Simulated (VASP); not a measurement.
A convergence study with VASP on NiSi2 (fluorite): one setting is varied, all else stays as given below, so the limit is that of these other settings. The cell's lengths are 1 % over those of the tabulated start and one atom is moved, so it is off equilibrium.

```
NiSi2
1.0
    0.00000     2.73205     2.73205
    2.73205     0.00000     2.73205
    2.73205     2.73205     0.00000
Si Ni
2 1
Direct
  0.25000   0.25000   0.25000
  0.75000   0.75000   0.75000
  0.98891   0.01109   0.01109
```

The numbers are results of PBE GGA, VASP's PBE PAW potentials (set 64) (plane waves; VASP), not measurements. The tightest run used: 1000 eV cut-off, 11×11×11 Γ-centred mesh, first-order Methfessel-Paxton smearing of 0.10 eV, potentials Si Ni.

Q: The settings run are ENCUT = 150; ENCUT = 250; ENCUT = 350; ENCUT = 450; ENCUT = 550; ENCUT = 600; ENCUT = 650; ENCUT = 700; ENCUT = 750; ENCUT = 800; ENCUT = 850; ENCUT = 1000. From which on does the energy per atom stay within 0.002 eV/atom of the tightest run?

A: From ENCUT = 350 on: it is off by 0.0013 there and by no more than 0.002 in any finer run, while ENCUT = 250 is off by 0.0219.
```json
[
 {"setting": "ENCUT = 150", "E (eV/atom)": "-3.9067", "pressure (GPa)": "-190.88", "largest force (eV/Å)": "0.631", "plane waves": "178", "difference judged (eV/atom)": "1.8762"},
 {"setting": "ENCUT = 250", "E (eV/atom)": "-5.7609", "pressure (GPa)": "-5.24", "largest force (eV/Å)": "0.521", "plane waves": "375", "difference judged (eV/atom)": "0.0219"},
 {"setting": "ENCUT = 350", "E (eV/atom)": "-5.7841", "pressure (GPa)": "-1.61", "largest force (eV/Å)": "0.536", "plane waves": "620", "difference judged (eV/atom)": "0.0013"},
 {"setting": "ENCUT = 450", "E (eV/atom)": "-5.7830", "pressure (GPa)": "-1.49", "largest force (eV/Å)": "0.536", "plane waves": "905", "difference judged (eV/atom)": "0.0002"},
 {"setting": "ENCUT = 550", "E (eV/atom)": "-5.7829", "pressure (GPa)": "-1.45", "largest force (eV/Å)": "0.537", "plane waves": "1243", "difference judged (eV/atom)": "0.0001"},
 {"setting": "ENCUT = 600", "E (eV/atom)": "-5.7829", "pressure (GPa)": "-1.46", "largest force (eV/Å)": "0.537", "plane waves": "1379", "difference judged (eV/atom)": "0.0001"},
 {"setting": "ENCUT = 650", "E (eV/atom)": "-5.7829", "pressure (GPa)": "-1.45", "largest force (eV/Å)": "0.537", "plane waves": "1558", "difference judged (eV/atom)": "0.0000"},
 {"setting": "ENCUT = 700", "E (eV/atom)": "-5.7829", "pressure (GPa)": "-1.44", "largest force (eV/Å)": "0.536", "plane waves": "1738", "difference judged (eV/atom)": "0.0000"},
 {"setting": "ENCUT = 750", "E (eV/atom)": "-5.7829", "pressure (GPa)": "-1.43", "largest force (eV/Å)": "0.536", "plane waves": "1917", "difference judged (eV/atom)": "0.0000"},
 {"setting": "ENCUT = 800", "E (eV/atom)": "-5.7829", "pressure (GPa)": "-1.43", "largest force (eV/Å)": "0.536", "plane waves": "2116", "difference judged (eV/atom)": "0.0000"},
 {"setting": "ENCUT = 850", "E (eV/atom)": "-5.7828", "pressure (GPa)": "-1.44", "largest force (eV/Å)": "0.536", "plane waves": "2313", "difference judged (eV/atom)": "0.0000"},
 {"setting": "ENCUT = 1000", "E (eV/atom)": "-5.7828", "pressure (GPa)": "-1.43", "largest force (eV/Å)": "0.536", "plane waves": "2943", "difference judged (eV/atom)": "0.0000"}
]
```

Left out are rungs that failed or repeat a setting and relaxations that didn't move; long series are thinned to 24 rows.

The compound is NiSi2 in the fluorite structure. The cell was not relaxed at this level, it is distorted from the ideal structure. The run is not spin-polarised, so no magnetic state was tried.
